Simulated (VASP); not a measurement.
A 63-atom supercell of GaP (zinc blende) holds P vacancy in charge state +2. It is relaxed twice, with the total moment held at 1 and at 3 μB. Method: PBE GGA, VASP's PBE PAW potentials (set 64) (plane waves; VASP). Run with PREC = Normal, LREAL = Auto, ISYM = 0, NELECT = 249.0, EDIFF = 1E-5, 400 eV cut-off, 1×1×1 Γ-centred mesh, Gaussian smearing of 0.050 eV, potentials Ga P.

The cell is charged, with a uniform compensating background. The supercell is sampled at Γ alone, which is coarse: total energies, pressure and levels can be off, energies of defects by several tenths of an eV.

Q: Which spin state lies lower, and by how much?

A: The state with 1 μB lies lower, by 1.40 eV. Its unpaired spin is not bound to the vacancy: PBE leaves a hole spread over the cell at the top of the valence band, so this is not a localised +2 state of the defect.

The cell is a supercell with a defect, built from GaP (zinc blende).
